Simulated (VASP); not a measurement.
# LaS (Pm-3m) in VASP: notebook

LaS is run at these levels: PBEsol; tasks: single point, relaxation of cell and atoms.

All numbers are computed with VASP 6.6.1; they aren't measurements. Logs are shortened: lines on timing, memory, paths and dates and some standing lists are left out, and cuts for length are marked.

## Step 1: The cell of the first run

It takes space group Pm-3m (No. 221, cubic). Conventional cell: a = 3.203 Å, b = 3.203 Å, c = 3.203 Å, α = 90.00°, β = 90.00°, γ = 90.00°. Within 3.7 Å of La (site symmetry m-3m) lie 8 S at 2.77 Å and 6 La at 3.20 Å. Within 3.7 Å of S (site symmetry m-3m) lie 8 La at 2.77 Å and 6 S at 3.20 Å.

## Step 2: Single point, PBEsol

Contents of INCAR:

```
ALGO = Normal
EDIFF = 1E-6
ENCUT = 500
GGA = PS
GGA_COMPAT = False
ISIF = 2
ISMEAR = 0
LASPH = True
LCHARG = False
LMAXMIX = 6
LREAL = False
LWAVE = False
NBANDS = 16
NELM = 200
PREC = Accurate
SIGMA = 0.1
```

Contents of KPOINTS:

```
k-points
0
Gamma
  12 12 12
```

Contents of POSCAR:

```
LaS
1.0
    3.2029605233      0.0000000000      0.0000000000
    0.0000000000      3.2029605233      0.0000000000
    0.0000000000      0.0000000000      3.2029605233
La S
1 1
Direct
    0.0000000000      0.0000000000      0.0000000000
    0.5000000000      0.5000000000      0.5000000000
```

Potentials or basis: VASP PAW PBE potentials, release 64 (La, S).

Command:

```sh
cat potpaw_PBE.64/La/POTCAR potpaw_PBE.64/S/POTCAR > POTCAR
mpirun -np 1 vasp_std > vasp.out
```

OUTCAR:

```text
EDIFF = 1E-6
   ENCUT = 500
   GGA = PS
   ISIF = 2
   ISMEAR = 0
   LASPH = True
   LREAL = False
   NELM = 200
   PREC = Accurate

 ion  position               nearest neighbor table
   1  0.000  0.000  0.000-   2 2.77   2 2.77   2 2.77   2 2.77   2 2.77   2 2.77   2 2.77   2 2.77

   2  0.500  0.500  0.500-   1 2.77   1 2.77   1 2.77   1 2.77   1 2.77   1 2.77   1 2.77   1 2.77

  LATTYP: Found a simple cubic cell.
 ALAT       =     3.2029605233

  Lattice vectors:

 A1 = (   3.2029605233,   0.0000000000,   0.0000000000)
 A2 = (   0.0000000000,   3.2029605233,   0.0000000000)
 A3 = (   0.0000000000,   0.0000000000,   3.2029605233)

Analysis of symmetry for initial positions (statically):
=====================================================================
 Subroutine PRICEL returns:
 Original cell was already a primitive cell.

 Routine SETGRP: Setting up the symmetry group for a
 simple cubic supercell.

 Subroutine GETGRP returns: Found 48 space group operations
 (whereof 48 operations were pure point group operations)
 out of a pool of 48 trial point group operations.

The static configuration has the point symmetry O_h .

Analysis of symmetry for dynamics (positions and initial velocities):
=====================================================================
 Subroutine PRICEL returns:
 Original cell was already a primitive cell.

 Routine SETGRP: Setting up the symmetry group for a
 simple cubic supercell.

 Subroutine GETGRP returns: Found 48 space group operations
 (whereof 48 operations were pure point group operations)
 out of a pool of 48 trial point group operations.

The dynamic configuration has the point symmetry O_h .

 Subroutine INISYM returns: Found 48 space group operations
 (whereof 48 operations are pure point group operations),
 and found     1 'primitive' translations

----------------------------------------------------------------------------------------

                                     Primitive cell

  volume of cell :      32.8590

  direct lattice vectors                    reciprocal lattice vectors
     3.202960523  0.000000000  0.000000000     0.312211154  0.000000000  0.000000000
     0.000000000  3.202960523  0.000000000     0.000000000  0.312211154  0.000000000
     0.000000000  0.000000000  3.202960523     0.000000000  0.000000000  0.312211154

  length of vectors
     3.202960523  3.202960523  3.202960523     0.312211154  0.312211154  0.312211154

  position of ions in fractional coordinates (direct lattice)
     0.000000000  0.000000000  0.000000000
     0.500000000  0.500000000  0.500000000

  ion indices of the primitive-cell ions
   primitive index   ion index
                 1           1
                 2           2

----------------------------------------------------------------------------------------

 KPOINTS: k-points

Automatic generation of k-mesh.
 Grid dimensions read from file:
 generate k-points for:   12   12   12

 Generating k-lattice:

  Cartesian coordinates                     Fractional coordinates (reciprocal lattice)
     0.026017596  0.000000000  0.000000000     0.083333333  0.000000000  0.000000000
     0.000000000  0.026017596  0.000000000     0.000000000  0.083333333  0.000000000
     0.000000000  0.000000000  0.026017596     0.000000000  0.000000000  0.083333333

  Length of vectors
     0.026017596  0.026017596  0.026017596

  Shift w.r.t. Gamma in fractional coordinates (k-lattice)
     0.000000000  0.000000000  0.000000000

 Subroutine IBZKPT returns following result:
 ===========================================

 Found     84 irreducible k-points:

 Following reciprocal coordinates:
            Coordinates               Weight
  0.000000  0.000000  0.000000      1.000000
  0.083333  0.000000  0.000000      6.000000
  0.166667  0.000000  0.000000      6.000000
  0.250000  0.000000  0.000000      6.000000
  0.333333  0.000000  0.000000      6.000000
  0.416667  0.000000  0.000000      6.000000
[... 16 lines left out ...]
  0.333333  0.333333  0.000000     12.000000
  0.416667  0.333333  0.000000     24.000000
 [... further k-points ...]
   k-points           NKPTS =     84   k-points in BZ     NKDIM =     84   number of bands    NBANDS=     16
   number of dos      NEDOS =    301   number of ions     NIONS =      2
   total plane-waves  NPLWV =  13824
   dimension x,y,z NGX =    24 NGY =   24 NGZ =   24
   dimension x,y,z NGXF=    48 NGYF=   48 NGZF=   48
   ions per type =               1   1
   NGX,Y,Z   is equivalent  to a cutoff of  12.46, 12.46, 12.46 a.u.
   NGXF,Y,Z  is equivalent  to a cutoff of  24.91, 24.91, 24.91 a.u.
 SYSTEM =  unknown system
   PREC   = accura    normal or accurate (medium, high low for compatibility)
   ISTART =      0    job   : 0-new  1-cont  2-samecut
   ICHARG =      2    charge: 1-file 2-atom 10-const
   ISPIN  =      1    spin polarized calculation?
   LNONCOLLINEAR =      F non collinear calculations
   LSORBIT =      F    spin-orbit coupling
   LASPH  =      T    aspherical Exc in radial PAW
   ENCUT  =  500.0 eV  36.75 Ry    6.06 a.u.   5.84  5.84  5.84*2*pi/ulx,y,z
   NELM   =    200;   NELMIN=  2; NELMDL= -5     # of ELM steps
   EDIFF  = 0.1E-05   stopping-criterion for ELM
   LREAL  =      F    real-space projection
[... 7 lines left out ...]
   TEBEG  =    0.0;   TEEND  =   0.0 temperature during run
   PSTRESS=    0.0 pullay stress
   NELECT =      17.0000    total number of electrons
   NUPDOWN=      -1.0000    fix difference up-down
   EMIN   =  10.00;   EMAX   =-10.00  energy-range for DOS
   EFERMI =   0.00;   METHOD = LEGACY
   ISMEAR =     0;   SIGMA  =   0.10  broadening in eV -4-tet -1-fermi 0-gaus
   EFERMI_NEDOS =   21; number of points for ismear=-14 and -15
   IALGO  =     38    algorithm
   IMIX   =      4    mixing-type and parameters
     AMIX     =   0.40;   BMIX     =  1.00
     AMIX_MAG =   1.60;   BMIX_MAG =  1.00
  volume/ion in A,a.u.               =      16.43       110.87
  Fermi-wavevector in a.u.,A,eV,Ry     =   1.314235  2.483543 23.500153  1.727212
  Thomas-Fermi vector in A             =   2.444502
   LORBIT       =      0    0 simple, 1 ext, 2 COOP (PROOUT), +10 PAW based schemes
   GGA     = PS    functional components
   LHFCALC =     F    Hartree Fock is set to
   AEXX    =    0.0000 exact exchange contribution
   IVDW    =     0    specifies the selected vdW correction
   LEPSILON=     F    determine dielectric tensor
   LRPA    =     F    only Hartree local field effects (RPA)
 non-spin polarized calculation
 Gauss-broadening in eV      SIGMA  =   0.10
  energy-cutoff  :      500.00
  volume of cell :       32.86
 maximum number of plane-waves:       860
 NGX is ok and might be reduce to    24
   NGX = 11   NGY = 11   NGZ = 11

 number of electron      16.9999997 magnetization

 Free energy of the ion-electron system (eV)
  ---------------------------------------------------
  ext. energy  EPLUGINS =         0.00000000
  ---------------------------------------------------
  free energy    TOTEN  =       -12.46403598 eV

  energy without entropy =      -12.46021087  energy(sigma->0) =      -12.46212343

 E-fermi :  14.2818     XC(G=0): -12.3617

 val. band max:       14.2629639102   @ k =   0.5000   0.3333   0.0000
 cond. band min:      14.2842811031   @ k =   0.3333   0.2500   0.0000
 fundamental gap:      0.0213171929
 Fermi energy:        14.2817899953

 k-point     1 :       0.0000    0.0000    0.0000
  band No.  band energies     occupation
      1     -18.7022      2.00000
      2      -1.3697      2.00000
      3      -1.3697      2.00000
      4      -1.3697      2.00000
      5      -0.6856      2.00000
      6      11.3024      2.00000
[... 8 lines left out ...]
     15      18.1242      0.00000
     16      18.1242      0.00000

 k-point     2 :       0.0833    0.0000    0.0000
  band No.  band energies     occupation
      1     -18.6738      2.00000
      2      -2.0832      2.00000
      3      -1.3389      2.00000
      4      -1.3389      2.00000
      5      -0.0661      2.00000
      6      11.1160      2.00000
[... 8 lines left out ...]
     15      18.0071      0.00000
     16      18.0071      0.00000

 k-point     3 :       0.1667    0.0000    0.0000
  band No.  band energies     occupation
      1     -18.5946      2.00000
      2      -3.0727      2.00000
      3      -1.2532      2.00000
      4      -1.2532      2.00000
      5       0.6977      2.00000
      6      10.3483      2.00000
[... 8 lines left out ...]
     15      17.8387      0.00000
     16      17.8387      0.00000

 k-point     4 :       0.2500    0.0000    0.0000
  band No.  band energies     occupation
      1     -18.4826      2.00000
      2      -4.0011      2.00000
      3      -1.1316      2.00000
      4      -1.1316      2.00000
      5       1.3955      2.00000
      6       9.3132      2.00000
[... 8 lines left out ...]
     15      17.7499      0.00000
     16      17.7499      0.00000
[... 324 lines left out ...]
 k-point    22 :       0.5000    0.2500    0.0000
  band No.  band energies     occupation
      1     -18.0502      2.00000
      2      -4.7994      2.00000
      3      -2.5526      2.00000
      4      -0.6947      2.00000
      5       1.3177      2.00000
      6       8.7868      2.00000
[... 8 lines left out ...]
     15      17.5258      0.00000
     16      17.7530      0.00000

 k-point    23 :       0.3333    0.3333    0.0000
  band No.  band energies     occupation
      1     -18.0588      2.00000
      2      -4.0975      2.00000
      3      -3.3376      2.00000
      4      -0.7082      2.00000
      5       1.1770      2.00000
      6       8.7730      2.00000
[... 8 lines left out ...]
     15      17.1392      0.00000
     16      17.9016      0.00000

 k-point    24 :       0.4167    0.3333    0.0000
  band No.  band energies     occupation
      1     -17.9784      2.00000
      2      -4.2719      2.00000
      3      -3.3190      2.00000
      4      -0.6314      2.00000
      5       0.7293      2.00000
      6       9.1762      2.00000
[... 8 lines left out ...]
     15      17.3114      0.00000
     16      17.7917      0.00000

 [... further k-points ...]

------------------------ aborting loop because EDIFF is reached ----------------------------------------

  FORCE on cell =-STRESS in cart. coord.  units (eV):
  Direction    XX          YY          ZZ          XY          YZ          ZX
  --------------------------------------------------------------------------------------
  -------------------------------------------------------------------------------------
  Total        9.1983453      9.1983453      9.1983453      0.0000000      0.0000000     -0.0000000
  in kB      448.5031871    448.5031871    448.5031871      0.0000000      0.0000000     -0.0000000
  external PRESSURE =     448.5031871 kB  Pullay stress =       0.0000000 kB

 VOLUME and BASIS-vectors are now :
 -----------------------------------------------------------------------------
  energy-cutoff  :      500.00
  volume of cell :       32.86
      direct lattice vectors                 reciprocal lattice vectors
     3.202960523  0.000000000  0.000000000     0.312211154  0.000000000  0.000000000
     0.000000000  3.202960523  0.000000000     0.000000000  0.312211154  0.000000000
     0.000000000  0.000000000  3.202960523     0.000000000  0.000000000  0.312211154

 POSITION                                       TOTAL-FORCE (eV/Angst)
 -----------------------------------------------------------------------------------
      0.00000      0.00000      0.00000         0.000000      0.000000      0.000000
      1.60148      1.60148      1.60148         0.000000      0.000000      0.000000
 -----------------------------------------------------------------------------------
    total drift:                               -0.000000      0.000000     -0.000000

  FREE ENERGIE OF THE ION-ELECTRON SYSTEM (eV)
  ---------------------------------------------------
  free  energy   TOTEN  =       -12.4640359825 eV

  energy  without entropy=      -12.4602108690  energy(sigma->0) =      -12.46212343
```

It took 17 s on 1 thread of Intel Xeon 8481C, shared host; peak memory 0.18 GiB.

What came out:

* Free energy: -12.4640 eV
* Pressure: 44.9 GPa
* Band gap on the k mesh: zero (an odd number of electrons rules out a gap without spin polarisation)

Levels at points of the mesh, in eV from the Fermi level:
```csv
k point,band 6,band 7,band 8,band 9,band 10,band 11
"(0.00, 0.00, 0.00)",-2.98,-2.98,-2.20,-2.20,-2.20,2.47
"(0.50, 0.00, 0.00)",-7.06,-4.09,-4.09,-1.08,0.47,2.34
"(0.50, 0.50, 0.00)",-4.00,-4.00,-2.83,-0.75,1.49,1.49
"(0.50, 0.50, 0.50)",-8.02,-8.02,-8.02,2.77,2.77,2.77
```

Caveat: the cell stands under pressure; the PAW data sets were made with another functional, which shifts forces and pressure a little; spin-orbit coupling is left out, which moves the levels of the heavy elements; an odd number of electrons without spin polarisation forces a metal; a magnetic or distorted state may lie lower.

## Step 3: Single point, PBEsol

This run uses another cell than the first one, of 21.80 Å³/atom.

Contents of INCAR:

```
ALGO     = Normal         # electronic algorithm
EDIFF    = 1E-6           # SCF threshold, eV
ENCUT    = 500            # plane-wave cutoff, eV
GGA      = PS             # functional
GGA_COMPAT= False        
ISIF     = 2              # what is computed and relaxed
ISMEAR   = 0              # smearing method
LASPH    = True           # aspherical terms in the spheres
LCHARG   = True           # write CHGCAR
LELF     = True           # ELF
LMAXMIX  = 6              # l up to which the mixer works
LREAL    = False          # projectors in reciprocal space
LVHAR    = True         
LWAVE    = False          # write WAVECAR
NBANDS   = 16             # bands
NELM     = 200            # most SCF steps
PREC     = Accurate       # precision mode
SIGMA    = 0.1            # smearing width, eV
```

KPOINTS is that of step 2.

Contents of POSCAR:

```
LaS
1.0
    3.5196430763      0.0000000000      0.0000000000
    0.0000000000      3.5196430763      0.0000000000
    0.0000000000      0.0000000000      3.5196430763
La S
1 1
Direct
    0.0000000000      0.0000000000      0.0000000000
    0.5000000000      0.5000000000      0.5000000000
```

Potentials or basis: VASP PAW PBE potentials, release 64 (La, S).

Command:

```sh
cat potpaw_PBE.64/La/POTCAR potpaw_PBE.64/S/POTCAR > POTCAR
mpirun -np 1 vasp_std > vasp.out
```

Wall time 46 s (1 thread of Intel Xeon 8481C, shared host); peak memory 0.21 GiB.

Results (log left out):

- Free energy: -13.6447 eV
- Pressure: -0.1 GPa
- Band gap on the k mesh: zero (an odd number of electrons rules out a gap without spin polarisation)

Levels at points of the mesh, in eV from the Fermi level:
```tsv
k point	band 4	band 5	band 6	band 7	band 8	band 9	band 10	band 11	band 12	band 13
(0.00, 0.00, 0.00)	-16.27	-14.08	-2.45	-2.45	-2.45	-1.84	-1.84	1.80	1.80	1.80
(0.50, 0.00, 0.00)	-16.08	-12.36	-6.12	-3.38	-3.38	-0.59	0.90	1.65	1.80	1.80
(0.50, 0.50, 0.00)	-15.94	-13.46	-4.04	-4.04	-2.47	-0.69	1.19	1.63	1.63	1.75
(0.50, 0.50, 0.50)	-17.16	-12.75	-6.19	-6.19	-6.19	1.88	1.88	1.88	2.18	2.22
```

Caveat: the PAW data sets were made with another functional, which shifts forces and pressure a little; spin-orbit coupling is left out, which moves the levels of the heavy elements; an odd number of electrons without spin polarisation forces a metal; a magnetic or distorted state may lie lower.

(Part 1 of 2 ends here.)

The gap in the log of VASP goes by the Fermi energy; the results here count the filled bands.